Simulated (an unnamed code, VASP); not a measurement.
# Cross-check of InS (In2S2 bilayer, AB) between VASP and the unnamed code, part 2 of 2

Aim: how closely do two programs agree when they are given the same cell, functional and k mesh? The structure shown is the end of the unnamed-code relaxation below.

VASP 6.6.1 and the unnamed code.

So far: Starting point; the unnamed code: relaxation, PBE with D3(BJ).

## Step 3: VASP: single point, PBE with D3(BJ)

Level of this step: PBE with D3(BJ); plane waves and PAW (S, In_d) (VASP).

The same cell, functional, mesh and smearing now go to VASP, with its own data sets.

Lines of VASP's logs that name or quote its potential files are left out.

INCAR reads:

```
SYSTEM = InS
PREC = Accurate
ENCUT = 400
EDIFF = 1E-06
NELM = 120
ISMEAR = -1
SIGMA = 0.05
LREAL = .FALSE.
ALGO = Normal
GGA = PE
IVDW = 12
NBANDS = 47
LORBIT = 11
LWAVE = .FALSE.
LCHARG = .FALSE.
ISIF = 2
LDIPOL = .TRUE.
IDIPOL = 3
DIPOL = 0.5 0.5 0.5
LVHAR = .TRUE.
LASPH = .TRUE.
GGA_COMPAT = .FALSE.
EFERMI = MIDGAP
NELMDL = -8
KPAR = 2
```

POSCAR reads:

```
InS
1.0
    3.8775480626      0.0000000000      0.0000000000
   -1.9387740313      3.3580551266      0.0000000000
    0.0000000000      0.0000000000     57.0251121992
S In
4 4
Direct
    0.3333333333      0.6666666667      0.3840270858
    0.3333333333      0.6666666667      0.4747473322
    0.6666666667      0.3333333333      0.5252438933
    0.6666666667      0.3333333333      0.6159756106
    0.0000000000      0.0000000000      0.4049256618
    0.0000000000      0.0000000000      0.4539802674
    0.3333333333      0.6666666667      0.5460222005
    0.3333333333      0.6666666667      0.5950779483
```

KPOINTS reads:

```
Automatic mesh
0
Gamma
12 12 1
0 0 0
```

The projector-augmented-wave data sets are S and In_d (PBE family, release 64).

Started as:

```bash
$ mpirun -np 2 vasp_std
```

Numbers of over 12 decimals in the logs are rounded to 6 here.

The program printed:

```text
[banner, memory and clock lines left out]
running    2 mpi-ranks, on    1 nodes
 distrk:  each k-point on    1 cores,    2 groups
 distr:  one band on    1 cores,    1 groups

 POSCAR found type information on POSCAR S In
 POSCAR found :  2 types and       8 ions
 LDA part: xc-table for (Slater+PW92), standard interpolation
|                                                                             |
|           W    W    AA    RRRRR   N    N  II  N    N   GGGG   !!!           |
|           W    W   A  A   R    R  NN   N  II  NN   N  G    G  !!!           |
|           W    W  A    A  R    R  N N  N  II  N N  N  G       !!!           |
|           W WW W  AAAAAA  RRRRR   N  N N  II  N  N N  G  GGG   !            |
|           WW  WW  A    A  R   R   N   NN  II  N   NN  G    G                |
|           W    W  A    A  R    R  N    N  II  N    N   GGGG   !!!           |
|                                                                             |
|     One of the lattice vectors is very long (>50 A), but AMIN is rather     |
|     large. This can spoil convergence since charge sloshing might occur     |
|     along the long lattice vector. If problems with convergence are         |
|     observed, try to decrease AMIN to a smaller value (e.g. 0.01).          |
|     Note: This warning only applies if the self-consistency cycle is        |
|     used.                                                                   |
|                                                                             |

 POSCAR, INCAR and KPOINTS ok, starting setup
 FFT: planning ... GRIDC
 FFT: planning ... GRID_SOFT
 FFT: planning ... GRID
 WAVECAR not read
 entering main loop
       N       E                     dE             d eps       ncg     rms          rms(c)
DAV:   1     0.593918177771E+03    0.59392E+03   -0.27681E+04  2266   0.108E+03
DAV:   2     0.450346110662E+02   -0.54888E+03   -0.53795E+03  2139   0.304E+02
DAV:   3    -0.300414757629E+02   -0.75076E+02   -0.74476E+02  2341   0.143E+02
DAV:   4    -0.324047303853E+02   -0.23633E+01   -0.23561E+01  2060   0.302E+01
DAV:   5    -0.325073832060E+02   -0.10265E+00   -0.10263E+00  2582   0.598E+00
DAV:   6    -0.325110066193E+02   -0.36234E-02   -0.36233E-02  2752   0.983E-01
DAV:   7    -0.325110842402E+02   -0.77621E-04   -0.77620E-04  2838   0.144E-01
DAV:   8    -0.325110866162E+02   -0.23760E-05   -0.23757E-05  2743   0.253E-02    0.131E+01
DAV:   9    -0.308787702368E+02    0.16323E+01   -0.32072E+00  2333   0.227E+01    0.904E+00
DAV:  10    -0.309243418223E+02   -0.45572E-01   -0.19522E+00  2568   0.788E+00    0.203E+00
DAV:  11    -0.308843123418E+02    0.40029E-01   -0.25629E-01  2642   0.527E+00    0.202E+00
DAV:  12    -0.308875586117E+02   -0.32463E-02   -0.36655E-02  2182   0.922E-01    0.101E+00
DAV:  13    -0.308877925527E+02   -0.23394E-03   -0.66628E-03  2469   0.850E-01    0.585E-01
DAV:  14    -0.308878717490E+02   -0.79196E-04   -0.29590E-03  2589   0.429E-01    0.126E-01
[...]
DAV:  22    -0.308880817197E+02   -0.16729E-04   -0.31487E-07  1365   0.562E-03    0.224E-03
DAV:  23    -0.308881223670E+02   -0.40647E-04   -0.17982E-06  1559   0.101E-02    0.437E-03
DAV:  24    -0.308881373220E+02   -0.14955E-04   -0.59242E-07  1484   0.458E-03    0.599E-03
DAV:  25    -0.308881414844E+02   -0.41624E-05   -0.12417E-07  1324   0.386E-03    0.336E-03
DAV:  26    -0.308881450369E+02   -0.35525E-05   -0.11539E-07  1381   0.304E-03    0.129E-03
DAV:  27    -0.308881468742E+02   -0.18373E-05   -0.58868E-08  1348   0.162E-03    0.125E-03
DAV:  28    -0.308881485463E+02   -0.16721E-05   -0.29111E-08  1292   0.128E-03    0.177E-04
DAV:  29    -0.308881491845E+02   -0.63825E-06   -0.15261E-08  1285   0.970E-04
   1 F= -.32848903E+02 E0= -.32848903E+02  d E =-.861088E-07
```

From OUTCAR (step 3):

```text
ion  position               nearest neighbor table
   1  0.333  0.667  0.384-   5 2.54   5 2.54   5 2.54
   2  0.333  0.667  0.475-   6 2.53   6 2.53   6 2.53
   3  0.667  0.333  0.525-   7 2.53   7 2.53   7 2.53
   4  0.667  0.333  0.616-   8 2.54   8 2.54   8 2.54
   5  0.000  0.000  0.405-   1 2.54   1 2.54   1 2.54   6 2.80
   6  0.000  0.000  0.454-   2 2.53   2 2.53   2 2.53   5 2.80
   7  0.333  0.667  0.546-   3 2.53   3 2.53   3 2.53   8 2.80
   8  0.333  0.667  0.595-   4 2.54   4 2.54   4 2.54   7 2.80

  LATTYP: Found a hexagonal cell.
 ALAT       =     3.8775480626
 C/A-ratio  =    14.7064875222

 Subroutine GETGRP returns: Found  6 space group operations
 (whereof  6 operations were pure point group operations)

The static configuration has the point symmetry C_3v.

 Found     19 irreducible k-points:

   k-points           NKPTS =     19   k-points in BZ     NKDIM =     19   number of bands    NBANDS=     47

   dimension x,y,z NGX =    28 NGY =   28 NGZ =  378
   dimension x,y,z NGXF=    56 NGYF=   56 NGZF=  756

   ENCUT  =  400.0 eV  29.40 Ry    5.42 a.u.   6.32  6.32 92.99*2*pi/ulx,y,z

   NELECT =      76.0000    total number of electrons

 k-points in reciprocal lattice and weights: Automatic mesh
   0.00000000  0.00000000  0.00000000       0.007
   0.08333333 -0.00000000  0.00000000       0.042
   0.16666667  0.00000000  0.00000000       0.042
   0.25000000  0.00000000  0.00000000       0.042
   0.33333333 -0.00000000  0.00000000       0.042
   0.41666667  0.00000000  0.00000000       0.042
   0.50000000  0.00000000  0.00000000       0.021
   0.08333333  0.08333333  0.00000000       0.042
   0.16666667  0.08333333  0.00000000       0.083
[...]
0.33333333  0.25000000  0.00000000       0.083
   0.33333333  0.33333333  0.00000000       0.014

 dipolmoment           0.000000      0.000000      0.001245 electrons x Angstroem

 average (electrostatic) potential at core
       1 -94.0265       2 -94.0795       3 -94.0582       4 -94.0095       5-103.8309
       6-103.8526       7-103.8362       8-103.8151

 E-fermi :  -2.4088

 k-point     1 :       0.0000    0.0000    0.0000
  band No.  band energies     occupation
    ...
     34      -4.1540      2.00000
     35      -4.1177      2.00000
     36      -4.1177      2.00000
     37      -3.8817      2.00000
     38      -3.1984      2.00000
     39      -1.7887      0.00001
     40      -1.2254      0.00000
     41      -0.2092      0.00000
     42      -0.1692      0.00000
     43       2.0973      0.00000
    ...

 k-point     2 :       0.0833   -0.0000    0.0000
  band No.  band energies     occupation
    ...
     34      -4.2607      2.00000
     35      -4.2278      2.00000
     36      -4.1821      2.00000
     37      -3.7314      2.00000
     38      -3.1647      2.00000
     39      -1.4361      0.00000
     40      -1.0071      0.00000
     41       0.1146      0.00000
     42       0.1653      0.00000
     43       1.6929      0.00000
    ...

 k-point     3 :       0.1667    0.0000    0.0000
  band No.  band energies     occupation
    ...
     34      -4.4599      2.00000
     35      -4.4193      2.00000
     36      -4.3534      2.00000
     37      -3.6263      2.00000
     38      -3.2013      2.00000
     39      -0.8493      0.00000
     40      -0.6339      0.00000
     41       0.4517      0.00000
     42       0.4988      0.00000
     43       1.2821      0.00000
    ...

 Edisp (eV)   -1.96075

  Total      -0.11782    -0.11782    -0.04092     0.00000    -0.00000     0.00000
  in kB      -0.25424    -0.25424    -0.08829     0.00000    -0.00000     0.00000
  external pressure =       -0.20 kB  Pullay stress =        0.00 kB

  energy-cutoff  :      400.00
  volume of cell :      742.53
      direct lattice vectors                 reciprocal lattice vectors
     3.877548063  0.000000000  0.000000000     0.257894934  0.148895709  0.000000000
    -1.938774031  3.358055127  0.000000000     0.000000000  0.297791419  0.000000000
     0.000000000  0.000000000 57.025112199     0.000000000  0.000000000  0.017536134

 POSITION                                       TOTAL-FORCE (eV/Angst)
 -----------------------------------------------------------------------------------
     -0.00000      2.23870     21.89919        -0.000000     -0.000000     -0.005611
     -0.00000      2.23870     27.07252         0.000000      0.000000      0.004027
      1.93877      1.11935     29.95209        -0.000000      0.000000     -0.004565
      1.93877      1.11935     35.12608         0.000000      0.000000      0.005191
      0.00000      0.00000     23.09093        -0.000000      0.000000      0.002992
      0.00000      0.00000     25.88828        -0.000000      0.000000     -0.007334
     -0.00000      2.23870     31.13698        -0.000000      0.000000      0.007884
     -0.00000      2.23870     33.93439         0.000000     -0.000000     -0.002585
 -----------------------------------------------------------------------------------
    total drift:                                0.000000      0.000001      0.001714

  FREE ENERGIE OF THE ION-ELECTRON SYSTEM (eV)
  ---------------------------------------------------
  free  energy   TOTEN  =       -32.8489034554 eV

  energy  without entropy=      -32.8489033693  energy(sigma->0) =      -32.84890341

 vacuum level on the upper side and lower side of the slab         2.932         2.915

 total charge
# of ion       s       p       d       tot
------------------------------------------
    1        1.351   2.349   0.000   3.700
    2        1.353   2.349   0.000   3.703
    3        1.354   2.349   0.000   3.703
    4        1.351   2.349   0.000   3.700
    5        0.839   0.673   9.896  11.409
    6        0.841   0.676   9.896  11.414
    7        0.840   0.675   9.897  11.412
    8        0.839   0.673   9.896  11.408
--------------------------------------------------
tot          8.770  12.093  39.586  60.449

[... 3 further parts left out ...]
```

## Step 4: Side by side

Known differences besides the potentials themselves: the unnamed code cuts the interaction across the vacuum, VASP repeats the sheet with a dipole correction (LDIPOL); the cutoff is 420 eV in the unnamed code and 400 eV in VASP. Total energies have different zeros and are not compared.

Both answers:

| quantity | unnamed code | VASP | difference |
| --- | --- | --- | --- |
| gap on the k mesh (eV) | 1.363 | 1.376 | -0.013 |

The largest component of a force difference here is 7 meV/Å. A gap on the mesh is an upper bound, since the band edges may lie between its points. Where the cell holds vacuum, a pressure given here is an average over it and none of the material.

## Step 5: Summary of results

* difference in gap on the k mesh (single point, PBE with D3(BJ)): -0.013 eV

What this shows: The difference in gap on the k mesh is -0.013 eV (single point, PBE with D3(BJ)), within the 0.08 eV picked in this series as the mark of a large difference. Such differences can come from data sets, numerical settings and the points named under the comparisons, not from the functional's error against experiment.

[Lines on the potential files, build, host, timing and source positions are cut from VASP's logs without a mark.]

[Logs are printed without paths, hosts, clocks, repeated set-up lines and the standing remarks that a program may print on its own settings, such as how far it seeks lower states.]

[Hosts, paths, dates, database ids (printed as entryN), source tags and the programs' standing remarks are cut or masked in the printed files.]

[VASP runs that did not converge can be left out without a line of their own.]
